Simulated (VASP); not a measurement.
All values below come from r2SCAN meta-GGA, VASP's PBE PAW potentials (set 64) (plane waves; VASP). Each cell was relaxed at this level, without spin-orbit coupling.

Problem. Which of these comes out without a gap?
(A) KMgF3, Pm-3m (221)
(B) BaZrO3, Pm-3m (221)
(C) TiB2, P6/mmm (191)
(D) Al2CdS4, I-4 (82)

Solution. C, TiB2, P6/mmm (191). The others have gaps of 3.66 eV (BaZrO3, Pm-3m (221)), 3.40 eV (Al2CdS4, I-4 (82)), 8.32 eV (KMgF3, Pm-3m (221)).
